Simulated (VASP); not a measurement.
```
Sn
1.0
    0.00000     3.24450     3.24450
    3.24450     0.00000     3.24450
    3.24450     3.24450     0.00000
Sn
2
Direct
  0.00000   0.00000   0.00000
  0.25000   0.25000   0.25000
```

The numbers are results of PBE GGA, VASP's PBE PAW potentials (set 64) (plane waves; VASP), not measurements. Run with 400 eV cut-off, 6×6×6 Γ-centred mesh, Gaussian smearing of 0.050 eV, potentials Sn_d.

Energy and stress use the plane-wave basis of the starting cell.

The ions, cell shape and volume are relaxed. Give the cell that the relaxation ends in.

```
Sn
1.0
    0.00000     3.32366     3.32366
    3.32366     0.00000     3.32366
    3.32366     3.32366     0.00000
Sn
2
Direct
  0.00000   0.00000   0.00000
  0.25000   0.25000   0.25000
```
Space group Fd-3m (227), at a tolerance of 0.03 Å.

How do energy and volume change from the first to the last step?

The energy (σ→0) changes by -24.5 meV/atom and the volume by +7.5 %, in 3 ionic steps.

| step | E(σ→0) (eV) | max force (eV/Å) | pressure (GPa) | volume (Å³) |
|---|---|---|---|---|
| 1 | -7.6077 | 0.000 | 3.28 | 68.31 |
| 2 | -7.6505 | 0.000 | -0.96 | 75.45 |
| 3 | -7.6567 | 0.000 | -0.01 | 73.43 |

The crystal is elemental Sn in the diamond structure, grey tin, stable below 13 °C. This run relaxes it. Symmetry was kept, so distortions that lower it aren't found.
